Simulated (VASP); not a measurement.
All values below come from PBE GGA, VASP's PBE PAW potentials (set 64) (plane waves; VASP).

VASP input:

POSCAR:
```
Mg2Sn
1
    0.0000000000     3.3806760000     3.3806760000
    3.3806760000     0.0000000000     3.3806760000
    3.3806760000     3.3806760000     0.0000000000
Mg Sn
2 1
Direct
  0.2500000000   0.2500000000   0.2500000000
  0.7500000000   0.7500000000   0.7500000000
  0.0000000000   0.0000000000   0.0000000000
```

### INCAR
```
SYSTEM = Mg2Sn
PREC = Accurate
ENCUT = 300
EDIFF = 1E-6
NELM = 100
ALGO = Normal
LREAL = .FALSE.
LASPH = .TRUE.
ISMEAR = -1
SIGMA = 0.02
GGA = PE
LMAXMIX = 4
LWAVE = .FALSE.
LCHARG = .FALSE.
ISIF = 2
```

### KPOINTS
```
Automatic mesh
0
Gamma
9 9 9
0 0 0
```

POTCAR, in this order: Mg Sn_d (PBE.64 set). Program: vasp_std.

Unless said otherwise, spin-orbit coupling is left out, though it shifts the bands of the heavy elements here.

**Question.** What does the run give for the energy per atom (σ→0), band gap (on the k-mesh)?

**Answer.** 
```yaml
energy per atom (σ→0): -2.476 eV/atom
band gap (on the k-mesh): none (metal, semimetal or under 0.01 eV)
```

File OSZICAR:
```
...
DAV:   6    -0.748775605014E+01    0.23044E+00   -0.26455E-01  1085   0.233E+00    0.182E+00
DAV:   7    -0.742656697075E+01    0.61189E-01   -0.21209E-01  1100   0.297E+00    0.473E-01
DAV:   8    -0.742769161299E+01   -0.11246E-02   -0.15845E-02  1070   0.168E+00    0.169E-01
DAV:   9    -0.742792183627E+01   -0.23022E-03   -0.15596E-03  1150   0.483E-01    0.400E-02
DAV:  10    -0.742789218606E+01    0.29650E-04   -0.15493E-04  1032   0.746E-02    0.143E-02
DAV:  11    -0.742790527592E+01   -0.13090E-04   -0.53630E-05  1033   0.670E-02    0.111E-02
DAV:  12    -0.742790547351E+01   -0.19759E-06   -0.13585E-06   954   0.162E-02
   1 F= -.74279055E+01 E0= -.74276408E+01  d E =-.529338E-03
```

The structure is a typed Mg2Sn crystal (Fm-3m). The cell was not relaxed at this level.
